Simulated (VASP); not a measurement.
# ScInTeSe (R3m) in VASP: single point with r2SCAN

Aim: the single point of ScInTeSe with r2SCAN.

Program: VASP 6.6.1. These are calculated values, not measurements. Logs are shortened: lines on timing, memory, paths and dates and some standing lists are left out, and cuts for length are marked.

## (1) The structure

The structure is trigonal, space group R3m (No. 160). Conventional cell: a = 4.088 Å, b = 4.088 Å, c = 23.633 Å, α = 90.00°, β = 90.00°, γ = 120.00°. Around Sc (site symmetry 3m) lie 3 Se at 2.76 Å and 3 Te at 2.95 Å. In (site symmetry 3m) has 3 Se at 3.31 Å and 3 Te at 3.34 Å as nearest neighbours. Around Te (site symmetry 3m) lie 3 Sc at 2.95 Å and 3 In at 3.34 Å. Se (site symmetry 3m) is surrounded by 3 Sc at 2.76 Å.

The cell was built by a generator and needn't be a form met in nature.

## (2) Single point, r2SCAN

The input, INCAR:

```
PREC = Accurate
ENCUT = 520
EDIFF = 1E-6
ISMEAR = 0
SIGMA = 0.1
LREAL = False
LASPH = True
NELM = 150
ALGO = Normal
ISIF = 2
LWAVE = False
LCHARG = False
METAGGA = R2SCAN
LMIXTAU = True
KPAR = 4
```

The input, KPOINTS:

```
Automatic mesh
0
Gamma
  10 10 10
```

The input, POSCAR:

```
ScInTeSe
1.0
    2.0440900000      1.1801560000      7.8775700000
   -2.0440900000      1.1801560000      7.8775700000
    0.0000000000     -2.3603120000      7.8775700000
Sc In Te Se
1 1 1 1
Direct
    0.0027950000      0.0027950000      0.0027950000
    0.4944790000      0.4944790000      0.4944790000
    0.2610950000      0.2610950000      0.2610950000
    0.7296350000      0.7296350000      0.7296350000
```

Potentials or basis: VASP PAW PBE potentials, release 64 (Sc_sv, In_d, Te, Se).

Command:

```bash
> cat potpaw_PBE.64/Sc_sv/POTCAR potpaw_PBE.64/In_d/POTCAR potpaw_PBE.64/Te/POTCAR potpaw_PBE.64/Se/POTCAR > POTCAR
> mpirun -np 4 vasp_std > vasp.out
```

OUTCAR:

```text
PREC = Accurate
   ENCUT = 520
   EDIFF = 1E-6
   ISMEAR = 0
   LREAL = False
   LASPH = True
   NELM = 150
   ISIF = 2
   METAGGA = R2SCAN

 ion  position               nearest neighbor table
   1  0.003  0.003  0.003-   4 2.76   4 2.76   4 2.76   3 2.95   3 2.95   3 2.95
   2  0.494  0.494  0.494-   4 3.31   4 3.31   4 3.31   3 3.34   3 3.34   3 3.34
   3  0.261  0.261  0.261-   1 2.95   1 2.95   1 2.95   2 3.34   2 3.34   2 3.34
   4  0.730  0.730  0.730-   1 2.76   1 2.76   1 2.76   2 3.31   2 3.31   2 3.31

  LATTYP: Found a trigonal (rhomboedric) cell.
 ALAT       =     8.2235747225
 COS(alpha) =     0.8764312129

  Lattice vectors:

 A1 = (   2.0440900000,   1.1801560000,   7.8775700000)
 A2 = (  -2.0440900000,   1.1801560000,   7.8775700000)
 A3 = (   0.0000000000,  -2.3603120000,   7.8775700000)

Analysis of symmetry for initial positions (statically):
=====================================================================
 Subroutine PRICEL returns:
 Original cell was already a primitive cell.

 Routine SETGRP: Setting up the symmetry group for a
 trigonal (rhombohedral) supercell.

 Subroutine GETGRP returns: Found  6 space group operations
 (whereof  6 operations were pure point group operations)
 out of a pool of 12 trial point group operations.

The static configuration has the point symmetry C_3v.

Analysis of symmetry for dynamics (positions and initial velocities):
=====================================================================
 Subroutine PRICEL returns:
 Original cell was already a primitive cell.

 Routine SETGRP: Setting up the symmetry group for a
 trigonal (rhombohedral) supercell.

 Subroutine GETGRP returns: Found  6 space group operations
 (whereof  6 operations were pure point group operations)
 out of a pool of 12 trial point group operations.

The dynamic configuration has the point symmetry C_3v.

 Subroutine INISYM returns: Found  6 space group operations
 (whereof  6 operations are pure point group operations),
 and found     1 'primitive' translations

----------------------------------------------------------------------------------------

                                     Primitive cell

  volume of cell :     114.0205

  direct lattice vectors                    reciprocal lattice vectors
     2.044090000  1.180156000  7.877570000     0.244607625  0.141224268  0.042314233
    -2.044090000  1.180156000  7.877570000    -0.244607625  0.141224268  0.042314233
     0.000000000 -2.360312000  7.877570000     0.000000000 -0.282448535  0.042314233

  length of vectors
     8.223574723  8.223574723  8.223574761     0.285600557  0.285600557  0.285600541

  position of ions in fractional coordinates (direct lattice)
     0.002795000  0.002795000  0.002795000
     0.494479000  0.494479000  0.494479000
     0.261095000  0.261095000  0.261095000
     0.729635000  0.729635000  0.729635000

  ion indices of the primitive-cell ions
   primitive index   ion index
                 1           1
                 2           2
                 3           3
                 4           4

----------------------------------------------------------------------------------------

 KPOINTS: Automatic mesh

Automatic generation of k-mesh.
 Grid dimensions read from file:
 generate k-points for:   10   10   10

 Generating k-lattice:

  Cartesian coordinates                     Fractional coordinates (reciprocal lattice)
     0.024460762  0.014122427  0.004231423     0.100000000  0.000000000  0.000000000
    -0.024460762  0.014122427  0.004231423     0.000000000  0.100000000  0.000000000
     0.000000000 -0.028244854  0.004231423     0.000000000  0.000000000  0.100000000

  Length of vectors
     0.028560056  0.028560056  0.028560054

  Shift w.r.t. Gamma in fractional coordinates (k-lattice)
     0.000000000  0.000000000  0.000000000

 Subroutine IBZKPT returns following result:
 ===========================================

 Found    116 irreducible k-points:

 Following reciprocal coordinates:
            Coordinates               Weight
  0.000000  0.000000  0.000000      1.000000
  0.100000  0.000000  0.000000      6.000000
  0.200000  0.000000  0.000000      6.000000
  0.300000  0.000000 -0.000000      6.000000
  0.400000  0.000000  0.000000      6.000000
  0.500000 -0.000000 -0.000000      3.000000
[... 16 lines left out ...]
  0.300000  0.300000 -0.000000      6.000000
  0.400000  0.300000  0.000000     12.000000
 [... further k-points ...]
   k-points           NKPTS =    116   k-points in BZ     NKDIM =    116   number of bands    NBANDS=     22
   number of dos      NEDOS =    301   number of ions     NIONS =      4
   total plane-waves  NPLWV = 262144
   dimension x,y,z NGX =    64 NGY =   64 NGZ =   64
   dimension x,y,z NGXF=   128 NGYF=  128 NGZF=  128
   ions per type =               1   1   1   1
   NGX,Y,Z   is equivalent  to a cutoff of  12.94, 12.94, 12.94 a.u.
   NGXF,Y,Z  is equivalent  to a cutoff of  25.88, 25.88, 25.88 a.u.
 SYSTEM =  unknown system
   PREC   = accura    normal or accurate (medium, high low for compatibility)
   ISTART =      0    job   : 0-new  1-cont  2-samecut
   ICHARG =      2    charge: 1-file 2-atom 10-const
   ISPIN  =      1    spin polarized calculation?
   LNONCOLLINEAR =      F non collinear calculations
   LSORBIT =      F    spin-orbit coupling
   LASPH  =      T    aspherical Exc in radial PAW
   ENCUT  =  520.0 eV  38.22 Ry    6.18 a.u.  15.29 15.29 15.29*2*pi/ulx,y,z
   NELM   =    150;   NELMIN=  2; NELMDL= -5     # of ELM steps
   EDIFF  = 0.1E-05   stopping-criterion for ELM
   LREAL  =      F    real-space projection
   EDIFFG = 0.1E-04   stopping-criterion for IOM
   NSW    =      0    number of steps for IOM
   IBRION =     -1    ionic relax: 0-MD 1-quasi-New 2-CG
   NFREE  =      0    steps in history (QN), initial steepest desc. (CG)
   ISIF   =      2    stress and relaxation
   ISYM   =      2    0-nonsym 1-usesym 2-fastsym
   POTIM  = 0.5000    time-step for ionic-motion
   TEBEG  =    0.0;   TEEND  =   0.0 temperature during run
   PSTRESS=    0.0 pullay stress
   NELECT =      36.0000    total number of electrons
   NUPDOWN=      -1.0000    fix difference up-down
   EMIN   =  10.00;   EMAX   =-10.00  energy-range for DOS
   EFERMI =   0.00;   METHOD = LEGACY
   ISMEAR =     0;   SIGMA  =   0.10  broadening in eV -4-tet -1-fermi 0-gaus
   EFERMI_NEDOS =   21; number of points for ismear=-14 and -15
   IALGO  =     38    algorithm
   IMIX   =      4    mixing-type and parameters
     AMIX     =   0.40;   BMIX     =  1.00
     AMIX_MAG =   1.60;   BMIX_MAG =  1.00
  volume/ion in A,a.u.               =      28.51       192.36
  Fermi-wavevector in a.u.,A,eV,Ry     =   1.114760  2.106591 16.907820  1.242690
  Thomas-Fermi vector in A             =   2.251358
   LORBIT       =      0    0 simple, 1 ext, 2 COOP (PROOUT), +10 PAW based schemes
   METAGGA = R2SCAN    functional components
   LHFCALC =     F    Hartree Fock is set to
   AEXX    =    0.0000 exact exchange contribution
   IVDW    =     0    specifies the selected vdW correction
   LEPSILON=     F    determine dielectric tensor
   LRPA    =     F    only Hartree local field effects (RPA)
 non-spin polarized calculation
 Gauss-broadening in eV      SIGMA  =   0.10
  energy-cutoff  :      520.00
  volume of cell :      114.02
 maximum number of plane-waves:      3096
 NGX is ok and might be reduce to    64
   NGX = 31   NGY = 31   NGZ = 31

 number of electron      36.0000000 magnetization

 Free energy of the ion-electron system (eV)
  ---------------------------------------------------
  ext. energy  EPLUGINS =         0.00000000
  ---------------------------------------------------
  free energy    TOTEN  =       -78.33961655 eV

  energy without entropy =      -78.33938102  energy(sigma->0) =      -78.33949878

 E-fermi :   5.5771     XC(G=0):  -9.7974

 val. band max:        5.5725585511   @ k =   0.5000   0.5000   0.5000
 cond. band min:       5.7265860430   @ k =   0.5000   0.5000   0.0000
 fundamental gap:      0.1540274919
 Fermi energy:         5.5771192083

 k-point     1 :       0.0000    0.0000    0.0000
  band No.  band energies     occupation
      1     -47.6191      2.00000
      2     -25.2600      2.00000
      3     -25.2378      2.00000
      4     -25.2378      2.00000
      5     -10.1264      2.00000
      6     -10.1264      2.00000
[... 14 lines left out ...]
     21       6.6917      0.00000
     22       8.0480      0.00000

 k-point     2 :       0.1000    0.0000    0.0000
  band No.  band energies     occupation
      1     -47.6188      2.00000
      2     -25.2592      2.00000
      3     -25.2416      2.00000
      4     -25.2387      2.00000
      5     -10.1283      2.00000
      6     -10.1214      2.00000
[... 14 lines left out ...]
     21       6.8531      0.00000
     22       7.3500      0.00000

 k-point     3 :       0.2000    0.0000    0.0000
  band No.  band energies     occupation
      1     -47.6183      2.00000
      2     -25.2571      2.00000
      3     -25.2512      2.00000
      4     -25.2408      2.00000
      5     -10.1349      2.00000
      6     -10.1082      2.00000
[... 14 lines left out ...]
     21       6.6889      0.00000
     22       7.5114      0.00000

 k-point     4 :       0.3000    0.0000   -0.0000
  band No.  band energies     occupation
      1     -47.6176      2.00000
      2     -25.2637      2.00000
      3     -25.2539      2.00000
      4     -25.2435      2.00000
      5     -10.1460      2.00000
      6     -10.1109      2.00000
[... 14 lines left out ...]
     21       6.8618      0.00000
     22       7.4472      0.00000

 k-point     5 :       0.4000    0.0000    0.0000
  band No.  band energies     occupation
      1     -47.6170      2.00000
      2     -25.2733      2.00000
      3     -25.2517      2.00000
      4     -25.2456      2.00000
      5     -10.1571      2.00000
      6     -10.1194      2.00000
[... 14 lines left out ...]
     21       6.9022      0.00000
     22       7.0756      0.00000

 k-point     6 :       0.5000   -0.0000   -0.0000
  band No.  band energies     occupation
      1     -47.6168      2.00000
      2     -25.2770      2.00000
      3     -25.2509      2.00000
      4     -25.2464      2.00000
      5     -10.1616      2.00000
      6     -10.1222      2.00000
[... 14 lines left out ...]
     21       6.9085      0.00000
     22       7.0907      0.00000

 k-point     7 :       0.1000    0.1000    0.0000
  band No.  band energies     occupation
      1     -47.6188      2.00000
      2     -25.2591      2.00000
      3     -25.2416      2.00000
      4     -25.2387      2.00000
      5     -10.1283      2.00000
      6     -10.1214      2.00000
[... 324 lines left out ...]
      6     -10.1110      2.00000
[... 14 lines left out ...]
     21       6.8927      0.00000
     22       6.9756      0.00000

 k-point    21 :      -0.3000    0.2000    0.0000
  band No.  band energies     occupation
      1     -47.6168      2.00000
      2     -25.2704      2.00000
      3     -25.2533      2.00000
      4     -25.2507      2.00000
      5     -10.1432      2.00000
      6     -10.1103      2.00000
[... 14 lines left out ...]
     21       6.8206      0.00000
     22       7.0178      0.00000

 k-point    22 :      -0.2000    0.2000    0.0000
  band No.  band energies     occupation
      1     -47.6173      2.00000
      2     -25.2655      2.00000
      3     -25.2531      2.00000
      4     -25.2480      2.00000
      5     -10.1405      2.00000
      6     -10.1084      2.00000
[... 14 lines left out ...]
     21       6.7613      0.00000
     22       7.3342      0.00000

 k-point    23 :       0.3000    0.3000   -0.0000
  band No.  band energies     occupation
      1     -47.6176      2.00000
      2     -25.2637      2.00000
      3     -25.2539      2.00000
      4     -25.2435      2.00000
      5     -10.1462      2.00000
      6     -10.1108      2.00000
[... 14 lines left out ...]
     21       6.7869      0.00000
     22       7.1316      0.00000

 k-point    24 :       0.4000    0.3000    0.0000
  band No.  band energies     occupation
      1     -47.6172      2.00000
      2     -25.2686      2.00000
      3     -25.2525      2.00000
      4     -25.2465      2.00000
      5     -10.1486      2.00000
      6     -10.1140      2.00000
[... 14 lines left out ...]
     21       6.8749      0.00000
     22       7.1477      0.00000

 [... further k-points ...]

------------------------ aborting loop because EDIFF is reached ----------------------------------------

  FORCE on cell =-STRESS in cart. coord.  units (eV):
  Direction    XX          YY          ZZ          XY          YZ          ZX
  --------------------------------------------------------------------------------------
  -------------------------------------------------------------------------------------
  Total       -0.2530640     -0.2530640     -0.3940125      0.0000000      0.0000000      0.0000000
  in kB       -3.5559691     -3.5559697     -5.5365291      0.0000000      0.0000000      0.0000000
  external PRESSURE =      -4.2161560 kB  Pullay stress =       0.0000000 kB

 VOLUME and BASIS-vectors are now :
 -----------------------------------------------------------------------------
  energy-cutoff  :      520.00
  volume of cell :      114.02
      direct lattice vectors                 reciprocal lattice vectors
     2.044090000  1.180156000  7.877570000     0.244607625  0.141224268  0.042314233
    -2.044090000  1.180156000  7.877570000    -0.244607625  0.141224268  0.042314233
     0.000000000 -2.360312000  7.877570000     0.000000000 -0.282448535  0.042314233

 POSITION                                       TOTAL-FORCE (eV/Angst)
 -----------------------------------------------------------------------------------
      0.00000      0.00000      0.06605         0.000000      0.000000     -0.021064
      0.00000      0.00000     11.68588         0.000000      0.000000      0.026687
      0.00000      0.00000      6.17038         0.000000     -0.000000      0.034436
      0.00000      0.00000     17.24325         0.000000     -0.000000     -0.040059
 -----------------------------------------------------------------------------------
    total drift:                               -0.000000      0.000000      0.000048

  FREE ENERGIE OF THE ION-ELECTRON SYSTEM (eV)
  ---------------------------------------------------
  free  energy   TOTEN  =       -78.3396165466 eV

  energy  without entropy=      -78.3393810217  energy(sigma->0) =      -78.33949878
```

Wall time 26 min (4 MPI ranks of Intel Xeon Platinum 8559C (Emerald Rapids), shared host); peak memory 0.95 GiB.

Results:

* Free energy: -78.3396 eV
* Pressure: -0.4 GPa
* Largest force: 0.040 eV/Å
* Band gap on the k mesh: 0.15 eV, indirect (least direct gap 0.62 eV)

Forces in eV/Å, atoms in the order of the input:
```
Sc   0.000  0.000 -0.021
In   0.000  0.000  0.027
Te   0.000  0.000  0.034
Se   0.000  0.000 -0.040
```

Caveat: the PAW data sets were made with another functional, which shifts forces and pressure a little; spin-orbit coupling is left out, which moves the levels of the heavy elements. r2SCAN opens gaps a little over a GGA but as a rule still falls short of measured ones.
